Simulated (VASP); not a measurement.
```
AlRu
1.0
    0.00000     2.46368     2.46368
    2.46368     0.00000     2.46368
    2.46368     2.46368     0.00000
Ru Al
1 1
Direct
  0.00000   0.00000   0.00000
  0.50000   0.50000   0.50000
```

Method: PBEsol GGA, VASP's PBE PAW potentials (set 64) (plane waves; VASP). Numerical set-up: 400 eV cut-off, 14×14×14 Γ-centred mesh, tetrahedra with Blöchl corrections, potentials Ru_pv Al.

Q: The job: RuAl (relaxed from the rock salt structure, space group Fm-3m), 2 atoms, PBEsol, static run, 400 eV, 14×14×14 Γ-centred mesh. Roughly how much core time does it take on a busy server core?

A: About 8 core-seconds (one run on a shared machine, a rough figure). It had 104 irreducible k-points, 12 bands, up to 556 plane waves and 13 electronic steps.

The structure was generated: RuAl was put into the rock salt type (Fm-3m), which need not be its known phase. It was relaxed first, which changed the volume by -38 %.
